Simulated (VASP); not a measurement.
# AlTlS2 (P4/mmm) in VASP: settings compared, part 2 of 2

VASP 6.6.1. The steps go on from the part before.

**5. Single point, r2SCAN**

Contents of POSCAR:

```
AlTlS2
1.0
    4.0045938007      0.0000000000      0.0000000000
    0.0000000000      4.0045938007      0.0000000000
    0.0000000000      0.0000000000      5.3291993313
Tl S Al
1 2 1
Direct
    0.0000000000      0.0000000000      0.0000000000
    0.0000000000      0.0000000000      0.5000000000
    0.5000000000      0.5000000000      0.0000000000
    0.5000000000      0.5000000000      0.5000000000
```

Contents of INCAR.step1:

```
SYSTEM = AlTlS2
ALGO = Normal
EDIFF = 1E-4
ENCUT = 520
GGA = PE
ISMEAR = -1
LASPH = .True.
LCHARG = .False.
LREAL = .False.
LWAVE = .True.
NBANDS = 22
NELM = 100
PREC = Accurate
SIGMA = 0.02
```

Contents of INCAR.step2:

```
SYSTEM = AlTlS2
ALGO = Normal
EDIFF = 1E-6
ENCUT = 520
ISIF = 2
ISMEAR = -1
ISTART = 1
LASPH = .True.
LCHARG = .False.
LMIXTAU = .True.
LREAL = .False.
LWAVE = .False.
METAGGA = R2SCAN
NBANDS = 22
NELM = 100
PREC = Accurate
SIGMA = 0.02
```

Contents of KPOINTS:

```
k-points
0
Gamma
  4 4 4
  0 0 0
```

Potentials or basis: VASP PAW PBE potentials, release 64 (Tl_d, S, Al).

Command:

```bash
$ cat potpaw_PBE.64/Tl_d/POTCAR potpaw_PBE.64/S/POTCAR potpaw_PBE.64/Al/POTCAR > POTCAR
$ cp INCAR.step1 INCAR
$ mpirun -np 1 vasp_std > vasp.out
$ cp INCAR.step2 INCAR
$ mpirun -np 1 vasp_std > vasp.out
```

OUTCAR:

```text
SYSTEM = AlTlS2
   EDIFF = 1E-6
   ENCUT = 520
   ISIF = 2
   ISMEAR = -1
   ISTART = 1
   LASPH = .True.
   LREAL = .False.
   METAGGA = R2SCAN
   NELM = 100
   PREC = Accurate

 ion  position               nearest neighbor table
   1  0.000  0.000  0.000-   2 2.66   2 2.66   3 2.83   3 2.83   3 2.83   3 2.83
   2  0.000  0.000  0.500-   1 2.66   1 2.66   4 2.83   4 2.83   4 2.83   4 2.83
   3  0.500  0.500  0.000-   4 2.66   4 2.66   1 2.83   1 2.83   1 2.83   1 2.83
   4  0.500  0.500  0.500-   3 2.66   3 2.66   2 2.83   2 2.83   2 2.83   2 2.83

  LATTYP: Found a simple tetragonal cell.
 ALAT       =     4.0045938007
 C/A-ratio  =     1.3307715081

  Lattice vectors:

 A1 = (   4.0045938007,   0.0000000000,   0.0000000000)
 A2 = (   0.0000000000,   4.0045938007,   0.0000000000)
 A3 = (   0.0000000000,   0.0000000000,   5.3291993313)

Analysis of symmetry for initial positions (statically):
=====================================================================
 Subroutine PRICEL returns:
 Original cell was already a primitive cell.

 Routine SETGRP: Setting up the symmetry group for a
 simple tetragonal supercell.

 Subroutine GETGRP returns: Found 16 space group operations
 (whereof 16 operations were pure point group operations)
 out of a pool of 16 trial point group operations.

The static configuration has the point symmetry D_4h.

Analysis of symmetry for dynamics (positions and initial velocities):
=====================================================================
 Subroutine PRICEL returns:
 Original cell was already a primitive cell.

 Routine SETGRP: Setting up the symmetry group for a
 simple tetragonal supercell.

 Subroutine GETGRP returns: Found 16 space group operations
 (whereof 16 operations were pure point group operations)
 out of a pool of 16 trial point group operations.

The dynamic configuration has the point symmetry D_4h.

 Subroutine INISYM returns: Found 16 space group operations
 (whereof 16 operations are pure point group operations),
 and found     1 'primitive' translations

----------------------------------------------------------------------------------------

                                     Primitive cell

  volume of cell :      85.4632

  direct lattice vectors                    reciprocal lattice vectors
     4.004593801  0.000000000  0.000000000     0.249713217  0.000000000  0.000000000
     0.000000000  4.004593801  0.000000000     0.000000000  0.249713217  0.000000000
     0.000000000  0.000000000  5.329199331     0.000000000  0.000000000  0.187645449

  length of vectors
     4.004593801  4.004593801  5.329199331     0.249713217  0.249713217  0.187645449

  position of ions in fractional coordinates (direct lattice)
     0.000000000  0.000000000  0.000000000
     0.000000000  0.000000000  0.500000000
     0.500000000  0.500000000  0.000000000
     0.500000000  0.500000000  0.500000000

  ion indices of the primitive-cell ions
   primitive index   ion index
                 1           1
                 2           2
                 3           3
                 4           4

----------------------------------------------------------------------------------------

 KPOINTS: k-points

Automatic generation of k-mesh.
 Grid dimensions read from file:
 generate k-points for:    4    4    4

 Generating k-lattice:

  Cartesian coordinates                     Fractional coordinates (reciprocal lattice)
     0.062428304  0.000000000  0.000000000     0.250000000  0.000000000  0.000000000
     0.000000000  0.062428304  0.000000000     0.000000000  0.250000000  0.000000000
     0.000000000  0.000000000  0.046911362     0.000000000  0.000000000  0.250000000

  Length of vectors
     0.062428304  0.062428304  0.046911362

  Shift w.r.t. Gamma in fractional coordinates (k-lattice)
     0.000000000  0.000000000  0.000000000

 Subroutine IBZKPT returns following result:
 ===========================================

 Found     18 irreducible k-points:

 Following reciprocal coordinates:
            Coordinates               Weight
  0.000000  0.000000  0.000000      1.000000
  0.250000  0.000000  0.000000      4.000000
  0.500000  0.000000  0.000000      2.000000
  0.250000  0.250000  0.000000      4.000000
  0.500000  0.250000  0.000000      4.000000
  0.500000  0.500000  0.000000      1.000000
[... 10 lines left out ...]
  0.500000  0.250000  0.500000      4.000000
  0.500000  0.500000  0.500000      1.000000
   k-points           NKPTS =     18   k-points in BZ     NKDIM =     18   number of bands    NBANDS=     22
   number of dos      NEDOS =    301   number of ions     NIONS =      4
   total plane-waves  NPLWV =  36000
   dimension x,y,z NGX =    30 NGY =   30 NGZ =   40
   dimension x,y,z NGXF=    60 NGYF=   60 NGZF=   80
   ions per type =               1   2   1
   NGX,Y,Z   is equivalent  to a cutoff of  12.45, 12.45, 12.48 a.u.
   NGXF,Y,Z  is equivalent  to a cutoff of  24.91, 24.91, 24.96 a.u.
 SYSTEM =  AlTlS2
   PREC   = accura    normal or accurate (medium, high low for compatibility)
   ISTART =      1    job   : 0-new  1-cont  2-samecut
   ICHARG =      0    charge: 1-file 2-atom 10-const
   ISPIN  =      1    spin polarized calculation?
   LNONCOLLINEAR =      F non collinear calculations
   LSORBIT =      F    spin-orbit coupling
   LASPH  =      T    aspherical Exc in radial PAW
   ENCUT  =  520.0 eV  38.22 Ry    6.18 a.u.   7.45  7.45  9.91*2*pi/ulx,y,z
   NELM   =    100;   NELMIN=  2; NELMDL=  0     # of ELM steps
   EDIFF  = 0.1E-05   stopping-criterion for ELM
   LREAL  =      F    real-space projection
   EDIFFG = 0.1E-04   stopping-criterion for IOM
   NSW    =      0    number of steps for IOM
   IBRION =     -1    ionic relax: 0-MD 1-quasi-New 2-CG
   NFREE  =      0    steps in history (QN), initial steepest desc. (CG)
   ISIF   =      2    stress and relaxation
   ISYM   =      2    0-nonsym 1-usesym 2-fastsym
   POTIM  = 0.5000    time-step for ionic-motion
   TEBEG  =    0.0;   TEEND  =   0.0 temperature during run
   PSTRESS=    0.0 pullay stress
   NELECT =      28.0000    total number of electrons
   NUPDOWN=      -1.0000    fix difference up-down
   EMIN   =  10.00;   EMAX   =-10.00  energy-range for DOS
   EFERMI =   0.00;   METHOD = LEGACY
   ISMEAR =    -1;   SIGMA  =   0.02  broadening in eV -4-tet -1-fermi 0-gaus
   EFERMI_NEDOS =   21; number of points for ismear=-14 and -15
   IALGO  =     38    algorithm
   IMIX   =      4    mixing-type and parameters
     AMIX     =   0.40;   BMIX     =  1.00
     AMIX_MAG =   1.60;   BMIX_MAG =  1.00
  volume/ion in A,a.u.               =      21.37       144.18
  Fermi-wavevector in a.u.,A,eV,Ry     =   1.128586  2.132718 17.329818  1.273706
  Thomas-Fermi vector in A             =   2.265276
   LORBIT       =      0    0 simple, 1 ext, 2 COOP (PROOUT), +10 PAW based schemes
   METAGGA = R2SCAN    functional components
   LHFCALC =     F    Hartree Fock is set to
   AEXX    =    0.0000 exact exchange contribution
   IVDW    =     0    specifies the selected vdW correction
   LEPSILON=     F    determine dielectric tensor
   LRPA    =     F    only Hartree local field effects (RPA)
 non-spin polarized calculation
  energy-cutoff  :      520.00
  volume of cell :       85.46
 maximum number of plane-waves:      2347
 NGX is ok and might be reduce to    30
   NGX = 15   NGY = 15   NGZ = 19

 number of electron      28.0000012 magnetization

 Free energy of the ion-electron system (eV)
  ---------------------------------------------------
  ext. energy  EPLUGINS =         0.00000000
  ---------------------------------------------------
  free energy    TOTEN  =       -77.12800180 eV

  energy without entropy =      -77.12661296  energy(sigma->0) =      -77.12730738

 E-fermi :   6.3760     XC(G=0): -10.4675

 val. band max:        6.3139439793   @ k =   0.2500   0.2500   0.2500
 cond. band min:       6.3914918393   @ k =   0.0000   0.0000   0.5000
 fundamental gap:      0.0775478601
 Fermi energy:         6.3759555312

 k-point     1 :       0.0000    0.0000    0.0000
  band No.  band energies     occupation
      1      -8.8774      2.00000
      2      -7.8523      2.00000
      3      -5.4746      2.00000
      4      -5.3727      2.00000
      5      -5.3562      2.00000
      6      -5.3562      2.00000
[... 424 lines left out ...]
      6      -5.2135      2.00000
[... 14 lines left out ...]
     21      11.9786      0.00000
     22      16.4542      0.00000

------------------------ aborting loop because EDIFF is reached ----------------------------------------

  FORCE on cell =-STRESS in cart. coord.  units (eV):
  Direction    XX          YY          ZZ          XY          YZ          ZX
  --------------------------------------------------------------------------------------
  -------------------------------------------------------------------------------------
  Total       -0.4407714     -0.4407714      0.1766500      0.0000000      0.0000000      0.0000000
  in kB       -8.2631387     -8.2631387      3.3116567      0.0000000      0.0000000      0.0000000
  external PRESSURE =      -4.4048736 kB  Pullay stress =       0.0000000 kB

 VOLUME and BASIS-vectors are now :
 -----------------------------------------------------------------------------
  energy-cutoff  :      520.00
  volume of cell :       85.46
      direct lattice vectors                 reciprocal lattice vectors
     4.004593801  0.000000000  0.000000000     0.249713217  0.000000000  0.000000000
     0.000000000  4.004593801  0.000000000     0.000000000  0.249713217  0.000000000
     0.000000000  0.000000000  5.329199331     0.000000000  0.000000000  0.187645449

 POSITION                                       TOTAL-FORCE (eV/Angst)
 -----------------------------------------------------------------------------------
      0.00000      0.00000      0.00000         0.000000      0.000000      0.000000
      0.00000      0.00000      2.66460         0.000000      0.000000      0.000000
      2.00230      2.00230      0.00000         0.000000      0.000000      0.000000
      2.00230      2.00230      2.66460         0.000000      0.000000      0.000000
 -----------------------------------------------------------------------------------
    total drift:                               -0.000000      0.000000      0.000000

  FREE ENERGIE OF THE ION-ELECTRON SYSTEM (eV)
  ---------------------------------------------------
  free  energy   TOTEN  =       -77.1280018047 eV

  energy  without entropy=      -77.1266129551  energy(sigma->0) =      -77.12730738
```

Wall time 52 s (1 thread of AMD EPYC 9R45 (Zen 5), shared host); peak memory 0.18 GiB.

What came out:

```yaml
Free_energy: -77.1280 eV
Pressure: -0.4 GPa
Band_gap_on_the_k_mesh: zero (bands 14 and 15 overlap by 4.13 eV)
```

Caveat: the k points lie up to 0.39 Å⁻¹ apart, too coarse for converged energies and pressures of a metal; the PAW data sets were made with another functional, which shifts forces and pressure a little; spin-orbit coupling is left out, which moves the levels of the heavy elements.

**6. Single point, r2SCAN**

POSCAR is that of step 5.

Contents of INCAR.step1:

```
PREC = Accurate ; ENCUT = 520
ISMEAR = 1 ; SIGMA = 0.001
LREAL = F ; LASPH = T
NELM = 80 ; NBANDS = 22
GGA = PE ; ALGO = Normal
EDIFF = 1E-4 ; LWAVE = T
LCHARG = F
```

Contents of INCAR.step2:

```
PREC = Accurate ; ENCUT = 520
EDIFF = 1E-6 ; ISMEAR = 1
SIGMA = 0.001 ; LREAL = F
LASPH = T ; NELM = 80
ALGO = Normal ; ISIF = 2
LWAVE = F ; LCHARG = F
METAGGA = R2SCAN ; LMIXTAU = T
NBANDS = 22 ; ISTART = 1
```

Contents of KPOINTS:

```
Automatic mesh
0
Gamma
  4 4 4
```

Potentials or basis: VASP PAW PBE potentials, release 64 (Tl_d, S, Al).

Command:

```bash
$ cat potpaw_PBE.64/Tl_d/POTCAR potpaw_PBE.64/S/POTCAR potpaw_PBE.64/Al/POTCAR > POTCAR
$ cp INCAR.step1 INCAR
$ mpirun -np 1 vasp_std > vasp.out
$ cp INCAR.step2 INCAR
$ mpirun -np 1 vasp_std > vasp.out
```

It took 51 s on 1 thread of AMD EPYC 9R45 (Zen 5), shared host; peak memory 0.17 GiB.

It converged, with:

```yaml
Free_energy: -77.1275 eV
Pressure: -0.4 GPa
Band_gap_on_the_k_mesh: zero (bands 14 and 15 overlap by 4.13 eV)
```

Stress tensor (GPa, compression positive):
```
-0.69  0.00  0.00
 0.00 -0.69  0.00
 0.00  0.00  0.04
```

Levels at points of the mesh, in eV from the Fermi level:
| k point | band 11 | band 12 | band 13 | band 14 | band 15 | band 16 | band 17 | band 18 |
| --- | --- | --- | --- | --- | --- | --- | --- | --- |
| (0.00, 0.00, 0.00) | -4.28 | -3.08 | -2.53 | -2.53 | -2.29 | 3.31 | 6.58 | 6.58 |
| (0.50, 0.00, 0.00) | -4.60 | -3.22 | -2.11 | 0.41 | 0.85 | 2.62 | 3.17 | 3.28 |
| (0.50, 0.50, 0.00) | -4.47 | -4.45 | -3.76 | -3.76 | -2.97 | 3.77 | 3.77 | 6.94 |
| (0.00, 0.00, 0.50) | -3.52 | -3.37 | -3.37 | 0.05 | 0.18 | 3.72 | 3.75 | 4.78 |
| (0.50, 0.00, 0.50) | -2.94 | -1.99 | -1.72 | 1.11 | 1.57 | 2.32 | 2.51 | 3.15 |
| (0.50, 0.50, 0.50) | -5.21 | -5.07 | -5.07 | 0.55 | 0.69 | 3.48 | 4.81 | 5.48 |

Caveat: the k points lie up to 0.39 Å⁻¹ apart, too coarse for converged energies and pressures of a metal; the PAW data sets were made with another functional, which shifts forces and pressure a little; spin-orbit coupling is left out, which moves the levels of the heavy elements.

**7. Single point, HSE06**

POSCAR is that of step 6.

Contents of INCAR.step1:

```
PREC = Accurate ; ENCUT = 520
EDIFF = 1E-5 ; ISMEAR = -1
SIGMA = 0.02 ; LREAL = False
LASPH = True ; NELM = 60
ALGO = Normal ; ISIF = 2
LWAVE = True ; LCHARG = False
NBANDS = 22 ; GGA = PE
```

Contents of INCAR.step2:

```
PREC = Accurate ; ENCUT = 520
EDIFF = 1E-7 ; ISMEAR = -1
SIGMA = 0.02 ; LREAL = False
LASPH = True ; NELM = 60
ALGO = Normal ; ISIF = 2
LWAVE = False ; LCHARG = False
GGA = PE ; LHFCALC = True
HFSCREEN = 0.2079 ; PRECFOCK = Normal
NBANDS = 22 ; ISTART = 1
```

Contents of KPOINTS:

```
regular mesh
0
Gamma
  4 4 2
```

Command:

```bash
$ cat potpaw_PBE.64/Tl_d/POTCAR potpaw_PBE.64/S/POTCAR potpaw_PBE.64/Al/POTCAR > POTCAR
$ cp INCAR.step1 INCAR
$ mpirun -np 1 vasp_std > vasp.out
$ cp INCAR.step2 INCAR
$ mpirun -np 1 vasp_std > vasp.out
```

Wall time 8.1 min (1 thread of AMD EPYC 9R45 (Zen 5), shared host); peak memory 0.29 GiB.

The run converged. Its results:

| Property | Result |
| --- | --- |
| Free energy | -18.0262 eV |
| Pressure | 0.4 GPa |
| Band gap on the k mesh | zero (bands 14 and 15 overlap by 4.59 eV) |

Stress tensor (GPa, compression positive):
```
 4.04  0.00  0.00
 0.00  4.04  0.00
 0.00  0.00 -6.99
```

Levels at points of the mesh, in eV from the Fermi level:
| k point | band 10 | band 11 | band 12 | band 13 | band 14 | band 15 | band 16 | band 17 | band 18 | band 19 |
| --- | --- | --- | --- | --- | --- | --- | --- | --- | --- | --- |
| (0.00, 0.00, 0.00) | -5.30 | -5.21 | -3.93 | -3.41 | -3.41 | -3.19 | 2.85 | 6.24 | 6.24 | 6.41 |
| (0.50, 0.00, 0.00) | -5.94 | -5.49 | -4.14 | -3.01 | -0.20 | 0.23 | 2.22 | 2.76 | 2.98 | 4.15 |
| (0.50, 0.50, 0.00) | -5.54 | -5.40 | -5.30 | -4.74 | -4.74 | -3.80 | 3.31 | 3.31 | 6.71 | 6.71 |
| (0.00, 0.00, 0.50) | -4.44 | -4.44 | -4.33 | -4.33 | -0.43 | -0.36 | 3.30 | 3.48 | 4.32 | 5.32 |
| (0.50, 0.00, 0.50) | -3.89 | -3.74 | -2.89 | -2.62 | 0.65 | 1.04 | 2.09 | 2.24 | 2.88 | 2.93 |
| (0.50, 0.50, 0.50) | -6.26 | -6.26 | -6.20 | -6.20 | 0.20 | 0.30 | 3.25 | 4.33 | 5.13 | 5.13 |

Caveat: the k points lie up to 0.59 Å⁻¹ apart, too coarse for converged energies and pressures of a metal; the PAW data sets were made with another functional, which shifts forces and pressure a little; spin-orbit coupling is left out, which moves the levels of the heavy elements.

**8. Summary**

```csv
level,k mesh,smearing,grid for exact exchange (PRECFOCK),share of exact exchange,screening parameter,gap on the mesh (eV),pressure (GPa)
r2SCAN,8 × 8 × 1,fermi-dirac 0.02 eV,-,-,-,none,-4.1
r2SCAN,4 × 4 × 4,fermi-dirac 0.02 eV,-,-,-,none,-0.4
r2SCAN,4 × 4 × 4,methfessel-paxton 0.2 eV,-,-,-,none,-0.4
r2SCAN,4 × 4 × 4,methfessel-paxton 0.001 eV,-,-,-,none,-0.4
HSE06,4 × 4 × 2,fermi-dirac 0.02 eV,Normal,0.25,0.2079 1/Å,none,0.4
```

Alike in all rows: task single point; potentials or basis VASP PAW PBE potentials, release 64 (Tl_d, S, Al); no spin polarisation; cell as given; cutoff (eV) 520.

Caveats: all runs use coarse meshes; the PAW data sets were made with another functional, which shifts forces and pressure a little; spin-orbit coupling is left out, which moves the levels of the heavy elements.

Absolute energies hang on the potentials; compare differences alone.

The gap in the log of VASP goes by the Fermi energy; the results here count the filled bands.